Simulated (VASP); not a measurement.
VASP runs on Ni (fcc) share one base input (PBEsol GGA, plane waves, VASP's PBE PAW potentials (set 64)) and change the settings named in each case.

File KPOINTS:
```
Automatic mesh
0
Gamma
15 15 15
0 0 0
```

### POSCAR
```
Ni
2.4890160
  0.0000000000   0.7071067442   0.7071067442
  0.7071067442   0.0000000000   0.7071067442
  0.7071067442   0.7071067442   0.0000000000
Ni
1
Cartesian
  0.0000000000   0.0000000000   0.0000000000
```

### INCAR
```
ALGO = Normal
EDIFF = 1E-7
ENCUT = 550
GGA = PS
ISIF = 2
ISMEAR = 1
ISPIN = 2
LASPH = T
LCHARG = F
LMAXMIX = 4
LORBIT = 10
LREAL = F
LWAVE = F
MAGMOM = 0.8
NELM = 100
PREC = Accurate
SIGMA = 0.1
SYSTEM = Ni
```

POTCAR, in this order: Ni (PBE.64 set). Program: vasp_std.

| change | electronic steps |
|---|---|
| base run | 15 |
| NBANDS = 6, NEDOS = 601 | 15 |
| NBANDS = 7, NEDOS = 601 | 15 |
| NBANDS = 9, NEDOS = 601 | 15 |
| NBANDS = 13, NEDOS = 601 | 15 |
| NBANDS = 21, NEDOS = 601 | 15 |
| NBANDS = 37, NEDOS = 601 | 15 |
| NBANDS = 69, NEDOS = 601 | 15 |

The compound is Ni in the fcc structure. The cell was not relaxed at this level.
